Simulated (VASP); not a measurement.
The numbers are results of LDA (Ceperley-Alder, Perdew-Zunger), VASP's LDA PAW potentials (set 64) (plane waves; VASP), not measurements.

A VASP calculation is set up with these files.

### INCAR
```
# general
SYSTEM = SiC
PREC   = Accurate
ENCUT  = 520
LREAL  = .FALSE.
LASPH  = .TRUE.

# electronic loop
EDIFF  = 1E-8
NELM   = 100
ALGO   = Normal   # blocked Davidson

# smearing
ISMEAR = 0   # Gaussian
SIGMA  = 0.05   # width (eV)

# ions
IBRION = 1   # quasi-Newton
NSW    = 30
ISIF   = 2
EDIFFG = -0.001   # ionic stop

# output
LWAVE  = .FALSE.
LCHARG = .FALSE.
```

File KPOINTS:
```
Automatic mesh
0
Gamma
9 9 9
0 0 0
```

**POSCAR**
```
SiC
1
    0.0000000000     2.1657744363     2.1657744363
    2.1657744363     0.0000000000     2.1657744363
    2.1657744363     2.1657744363     0.0000000000
Si C
1 1
Direct
  0.2500000000   0.2500000000   0.2500000000
  0.0000000000   0.0000000000   0.0000000000
```

POTCAR, in this order: Si C (LDA.64 set). Program: vasp_std.

The run wrote:

OSZICAR:
```
       N       E                     dE             d eps       ncg     rms          rms(c)
DAV:   1     0.485262546055E+01    0.48526E+01   -0.43279E+03   560   0.925E+02
DAV:   2    -0.183184318107E+02   -0.23171E+02   -0.22100E+02   832   0.106E+02
DAV:   3    -0.187319814290E+02   -0.41355E+00   -0.41355E+00   656   0.181E+01
DAV:   4    -0.187332606164E+02   -0.12792E-02   -0.12792E-02   880   0.111E+00
DAV:   5    -0.187332612347E+02   -0.61823E-06   -0.61823E-06   680   0.198E-02    0.926E+00
DAV:   6    -0.167421834171E+02    0.19911E+01   -0.85198E+00   616   0.165E+01    0.408E+00
DAV:   7    -0.166628496720E+02    0.79334E-01   -0.35433E-01   848   0.429E+00    0.181E+00
DAV:   8    -0.166424779664E+02    0.20372E-01   -0.25193E-02   608   0.127E+00    0.183E-01
DAV:   9    -0.166422702095E+02    0.20776E-03   -0.94751E-04   888   0.249E-01    0.890E-02
DAV:  10    -0.166422761450E+02   -0.59355E-05   -0.82531E-05   648   0.659E-02    0.261E-02
DAV:  11    -0.166422763407E+02   -0.19571E-06   -0.26503E-06   848   0.120E-02    0.136E-02
DAV:  12    -0.166422761762E+02    0.16444E-06   -0.87935E-07   696   0.583E-03    0.489E-04
DAV:  13    -0.166422761795E+02   -0.32741E-08   -0.11648E-08   632   0.103E-03
   1 F= -.16642276E+02 E0= -.16642276E+02  d E =-.166423E+02
```

**OUTCAR**
```
------------------------ aborting loop because EDIFF is reached ----------------------------------------
  FORCE on cell =-STRESS in cart. coord.  units (eV):
  Direction    XX          YY          ZZ          XY          YZ          ZX
  --------------------------------------------------------------------------------------
  Total        0.0001356      0.0001356      0.0001356     -0.0000000     -0.0000000     -0.0000000
  in kB        0.0106916      0.0106916      0.0106916     -0.0000000     -0.0000000     -0.0000000
  external PRESSURE =       0.0106916 kB  Pullay stress =       0.0000000 kB
  volume of cell :       20.32
      direct lattice vectors                 reciprocal lattice vectors
     0.000000000  2.165774436  2.165774436    -0.230864300  0.230864300  0.230864300
     2.165774436  0.000000000  2.165774436     0.230864300 -0.230864300  0.230864300
     2.165774436  2.165774436  0.000000000     0.230864300  0.230864300 -0.230864300
  FREE ENERGIE OF THE ION-ELECTRON SYSTEM (eV)
  ---------------------------------------------------
  free  energy   TOTEN  =       -16.6422761795 eV

  energy  without entropy=      -16.6422761795  energy(sigma->0) =      -16.64227618

 reached required accuracy - stopping structural energy minimisation
```
(Selected blocks of OUTCAR.)

**OUTCAR**
```
 val. band max:        8.2711326423   @ k =   0.0000   0.0000   0.0000

 cond. band min:       9.7062664117   @ k =   0.4444   0.4444   0.0000


 Fermi energy:         8.5175048811

 k-point     1 :       0.0000    0.0000    0.0000
  band No.  band energies     occupation
      1      -7.1882      2.00000
      2       8.2711      2.00000
      3       8.2711      2.00000
      4       8.2711      2.00000
      5      14.7785      0.00000
      6      15.5893      0.00000
      7      15.5893      0.00000
      8      15.5893      0.00000

 k-point     2 :       0.1111    0.0000    0.0000
  band No.  band energies     occupation
      1      -6.9428      2.00000
      2       7.0665      2.00000
      3       8.1073      2.00000
      4       8.1073      2.00000
      5      14.9334      0.00000
      6      15.8818      0.00000
      7      15.8818      0.00000
      8      16.0381      0.00000

 k-point     3 :       0.2222    0.0000    0.0000
  band No.  band energies     occupation
      1      -6.2197      2.00000
      2       4.6232      2.00000
      3       7.7521      2.00000
      4       7.7521      2.00000
      5      14.4947      0.00000
      6      16.2066      0.00000
      7      16.2066      0.00000
      8      17.4027      0.00000

 k-point     4 :       0.3333    0.0000    0.0000
  band No.  band energies     occupation
      1      -5.0766      2.00000
      2       2.0576      2.00000
      3       7.4219      2.00000
      4       7.4219      2.00000
      5      14.0740      0.00000
      6      15.9028      0.00000
      7      15.9028      0.00000
      8      18.2005      0.00000

 k-point     5 :       0.4444    0.0000    0.0000
  band No.  band energies     occupation
      1      -3.7907      2.00000
      2       0.0034      2.00000
      3       7.2366      2.00000
      4       7.2366      2.00000
      5      13.8551      0.00000
      6      15.5289      0.00000
      7      15.5289      0.00000
...
```

The structure comes from a computed database's SiC entry (F-43m); how it stands against other phases isn't given here. It was relaxed first. The start is the result of an earlier pass. The band edges are read on the 9×9×9 mesh alone, which misses the X point, where zinc-blende SiC has its conduction band minimum. The printed minimum is only the mesh point nearest to X, so it lies too high and the gap taken from it is too wide.
